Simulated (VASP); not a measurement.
Given:

```yaml
crystal:
  lattice:
    - [2.10630, -3.64822, 0.00000]
    - [2.10630, 3.64822, 0.00000]
    - [0.00000, 0.00000, 5.90580]
  atoms:
    - { symbol: Mn, position: [0.00000, 0.00000, 0.50000], spin: 3.6 }
    - { symbol: Mn, position: [0.00000, 0.00000, 0.00000], spin: 3.6 }
    - { symbol: Sb, position: [0.33333, 0.66667, 0.25000] }
    - { symbol: Sb, position: [0.66667, 0.33333, 0.75000] }
```

Calculation: PBE GGA, VASP's PBE PAW potentials (set 64) (plane waves; VASP 6.6.1). Settings: 400 eV cut-off, 14×14×9 Γ-centred mesh, first-order Methfessel-Paxton smearing of 0.10 eV, potentials Mn_pv Sb.

The moments were started parallel, and other spin orders were not tried in this run.

Task: Give the stress tensor in GPa (positive for a compressed cell).

Result: 
```
-5.39   0.00   0.00
 0.00  -5.39   0.00
 0.00   0.00  -6.78
```
The pressure is its mean diagonal, -5.85 GPa.

The compound is MnSb in the NiAs type structure. The cell was not relaxed at this level. The run is one of a series of settings (KPOINTS 14×14×9 Γ-centred mesh against the base run), some of them coarse on purpose.
